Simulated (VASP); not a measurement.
Calculation: PBEsol GGA, VASP's PBE PAW potentials (set 64) (plane waves; VASP 6.6.1).

VASP ran on this input.

**KPOINTS**
```
Automatic mesh
0
Gamma
8 8 8
0 0 0
```

POSCAR:
```
CdS
1
   -0.0000000000     2.9132300778     2.9132300778
    2.9132300778    -0.0000000000     2.9132300778
    2.9132300778     2.9132300778     0.0000000000
Cd S
1 1
Direct
  0.0000000000   0.0000000000   0.0000000000
  0.2500000000   0.2500000000   0.2500000000
```

**INCAR**
```
SYSTEM = CdS
LCHARG = .FALSE.
LREAL = .FALSE.   ! projection in real space or not
PSTRESS = 50   ! kbar
NELM = 100
PREC = Accurate
LMAXMIX = 4
NSW = 40   ! most ionic steps
EDIFF = 1E-7   ! SCF stop (eV)
ISMEAR = 0   ! Gaussian
ALGO = Normal
ENCUT = 480   ! plane-wave cut-off (eV)
GGA = PS   ! PBEsol
LWAVE = .FALSE.
LASPH = .TRUE.   ! aspherical one-centre terms
IBRION = 2   ! conjugate gradients
ISIF = 3
EDIFFG = -0.01   ! ionic stop
SIGMA = 0.05
```

POTCAR, in this order: Cd S (PBE.64 set). Program: vasp_std.

The resulting files:

**OSZICAR**
```
       N       E                     dE             d eps       ncg     rms          rms(c)
DAV:   1     0.100443297561E+03    0.10044E+03   -0.88179E+03   778   0.118E+03
DAV:   2    -0.291143114916E+01   -0.10335E+03   -0.98754E+02   864   0.282E+02
DAV:   3    -0.728173470377E+01   -0.43703E+01   -0.43596E+01   894   0.606E+01
DAV:   4    -0.731184039586E+01   -0.30106E-01   -0.30102E-01   854   0.501E+00
DAV:   5    -0.731227780031E+01   -0.43740E-03   -0.43740E-03   884   0.589E-01    0.816E+00
DAV:   6    -0.683545652553E+01    0.47682E+00   -0.99472E-01  1116   0.150E+01    0.642E+00
DAV:   7    -0.681563166168E+01    0.19825E-01   -0.18163E-01   789   0.355E+00    0.308E+00
DAV:   8    -0.681328832330E+01    0.23433E-02   -0.20002E-02   789   0.216E+00    0.262E-01
DAV:   9    -0.681295917562E+01    0.32915E-03   -0.30311E-03   874   0.944E-01    0.604E-02
DAV:  10    -0.681299902707E+01   -0.39851E-04   -0.26287E-04   789   0.219E-01    0.642E-02
DAV:  11    -0.681302726773E+01   -0.28241E-04   -0.46836E-05   845   0.783E-02    0.347E-02
DAV:  12    -0.681303453996E+01   -0.72722E-05   -0.30776E-05   754   0.639E-02    0.838E-03
DAV:  13    -0.681303444262E+01    0.97337E-07   -0.29073E-06   904   0.200E-02    0.242E-03
DAV:  14    -0.681303454324E+01   -0.10062E-06   -0.25159E-07   781   0.432E-03    0.159E-03
DAV:  15    -0.681303452683E+01    0.16410E-07   -0.10347E-08   507   0.106E-03
   1 F= -.52698645E+01 E0= -.52698645E+01  d E =-.526986E+01
       N       E                     dE             d eps       ncg     rms          rms(c)
DAV:   1    -0.875706823193E+01   -0.19440E+01   -0.38916E+01   844   0.851E+01    0.999E+00
DAV:   2    -0.682471811031E+01    0.19324E+01   -0.55967E+00   839   0.449E+01    0.316E+00
DAV:   3    -0.669507691737E+01    0.12964E+00   -0.49649E-01   769   0.683E+00    0.226E+00
DAV:   4    -0.668400572792E+01    0.11071E-01   -0.21804E-02   784   0.166E+00    0.110E+00
DAV:   5    -0.668147585371E+01    0.25299E-02   -0.22875E-03   894   0.778E-01    0.535E-01
DAV:   6    -0.668135770056E+01    0.11815E-03   -0.15590E-03   784   0.421E-01    0.749E-02
DAV:   7    -0.668135542047E+01    0.22801E-05   -0.64687E-05   944   0.125E-01    0.333E-02
DAV:   8    -0.668135209234E+01    0.33281E-05   -0.88937E-06   764   0.430E-02    0.757E-03
DAV:   9    -0.668135243074E+01   -0.33840E-06   -0.66205E-07   829   0.954E-03    0.138E-03
DAV:  10    -0.668135252336E+01   -0.92620E-07   -0.11606E-07   572   0.458E-03
   2 F= -.52946148E+01 E0= -.52946148E+01  d E =-.247502E-01
       N       E                     dE             d eps       ncg     rms          rms(c)
DAV:   1    -0.707241809059E+01   -0.39107E+00   -0.63078E+00   804   0.369E+01    0.447E+00
DAV:   2    -0.679916123070E+01    0.27326E+00   -0.65162E-01   829   0.140E+01    0.181E+00
DAV:   3    -0.676906426955E+01    0.30097E-01   -0.75663E-02   824   0.363E+00    0.151E+00
DAV:   4    -0.676543960351E+01    0.36247E-02   -0.53667E-03   764   0.741E-01    0.304E-01
DAV:   5    -0.676512586395E+01    0.31374E-03   -0.10467E-03   949   0.568E-01    0.659E-02
DAV:   6    -0.676512660587E+01   -0.74192E-06   -0.15012E-04   774   0.160E-01    0.451E-02
DAV:   7    -0.676512986503E+01   -0.32592E-05   -0.38091E-06   854   0.172E-02    0.171E-02
DAV:   8    -0.676512955695E+01    0.30808E-06   -0.23811E-06   834   0.278E-02    0.167E-03
DAV:   9    -0.676512976307E+01   -0.20612E-06   -0.14605E-07   624   0.391E-03    0.151E-03
DAV:  10    -0.676512974194E+01    0.21128E-07   -0.12031E-08   392   0.141E-03
   3 F= -.53174763E+01 E0= -.53174763E+01  d E =-.476118E-01
```

**OUTCAR**
```
------------------------ aborting loop because EDIFF is reached ----------------------------------------
  FORCE on cell =-STRESS in cart. coord.  units (eV):
  Direction    XX          YY          ZZ          XY          YZ          ZX
  --------------------------------------------------------------------------------------
  Total        1.4431074      1.4431074      1.4431074     -0.0000000      0.0000000      0.0000000
  in kB       49.8429846     49.8429846     49.8429846     -0.0000000      0.0000000      0.0000000
  external PRESSURE =      -0.1570154 kB  Pullay stress =      50.0000000 kB
  volume of cell :       46.39
      direct lattice vectors                 reciprocal lattice vectors
    -0.000000000  2.851839390  2.851839390    -0.175325441  0.175325441  0.175325441
     2.851839390 -0.000000000  2.851839390     0.175325441 -0.175325441  0.175325441
     2.851839390  2.851839390  0.000000000     0.175325441  0.175325441 -0.175325441
  FREE ENERGIE OF THE ION-ELECTRON SYSTEM (eV)
  ---------------------------------------------------
  free  energy   TOTEN  =        -6.7651297419 eV

  energy  without entropy=       -6.7651297419  energy(sigma->0) =       -6.76512974
  enthalpy is  TOTEN    =        -5.3174763003 eV   P V=        1.4476534416

 reached required accuracy - stopping structural energy minimisation
```
(Selected blocks of OUTCAR.)

### CONTCAR
```
CdS
   1.00000000000000
    -0.0000000000000000    2.8518393895462455    2.8518393895462455
     2.8518393895462455   -0.0000000000000000    2.8518393895462455
     2.8518393895462455    2.8518393895462455    0.0000000000000000
  Cd              S
     1     1
Direct
     0.0000000000000000    0.0000000000000000    0.0000000000000000
     0.2500000000000000    0.2500000000000000    0.2500000000000000
```

Energy and stress use the plane-wave basis of the starting cell.

The compound is CdS in the zinc blende structure, a metastable form; wurtzite is the usual one at ambient pressure. This run relaxes it under an external pressure of 5 GPa, where the stable form is rock salt; the relaxation stays in zinc blende and can't show that transition. Symmetry was kept, so distortions that lower it aren't found.
